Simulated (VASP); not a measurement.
A convergence study with VASP on Sn (diamond): one setting is varied, all else stays as given below, so the limit is that of these other settings.

```
Sn
1.0
    0.00000     3.24450     3.24450
    3.24450     0.00000     3.24450
    3.24450     3.24450     0.00000
Sn
2
Direct
  0.00000   0.00000   0.00000
  0.25000   0.25000   0.25000
```

All values below come from PBE GGA, VASP's PBE PAW potentials (set 64) (plane waves; VASP 6.6.1). The tightest run used: 600 eV cut-off, 6×6×6 Γ-centred mesh, Gaussian smearing of 0.010 eV, potentials Sn_d.

The reference is ENCUT = 600, which took about 6 core-minutes. Times come from single runs on busy shared machines, so they are rough: good to a factor of about 2.

Problem. Of the settings ENCUT = 200; ENCUT = 300; ENCUT = 400; ENCUT = 500; ENCUT = 600, which is the lowest that keeps the difference from the reference in mean ε∞ within 0.3 from there on, and what does it cost?

Solution. ENCUT = 300; its cost over the reference is about 1/3.
```tsv
setting	difference in mean ε∞	cost over the reference
ENCUT = 200	0.34	about 1/5
ENCUT = 300	0.09	about 1/3
ENCUT = 400	0.01	about 1/2
ENCUT = 500	0.00	within a factor of 2
ENCUT = 600	0.00	reference
```

Left out are rungs that failed or repeat a setting and relaxations that didn't move; long series are thinned to 24 rows.

The compound is Sn in the diamond structure, grey tin, stable below 13 °C. The cell was not relaxed at this level. PBE gives grey tin no band gap, so its computed ε∞ hinges on the k-mesh and smearing and is no converged material constant; the table shows only how it shifts with the cut-off on this one coarse mesh.
